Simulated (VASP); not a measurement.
```
CELL_PARAMETERS angstrom
     -1.39242     1.98041     4.17894
      1.39242    -1.98041     4.17894
      1.39242     1.98041    -4.17894
ATOMIC_POSITIONS crystal
  Mo 0.00000 0.00000 0.00000
  Pt 0.66310 0.66310 0.00000
  Pt 0.33690 0.33690 0.00000
```

Calculation: PBE GGA, VASP's PBE PAW potentials (set 64) (plane waves; VASP). Numerical set-up: 400 eV cut-off, 15×15×15 Γ-centred mesh, tetrahedra with Blöchl corrections, potentials Mo_sv Pt.

Predict the energy per atom (σ→0).

- energy per atom (σ→0) = -8.084 eV/atom

Only differences to runs with the same potentials and settings are physical.

The compound is MoPt2 in the sg71 structure. It was relaxed first.
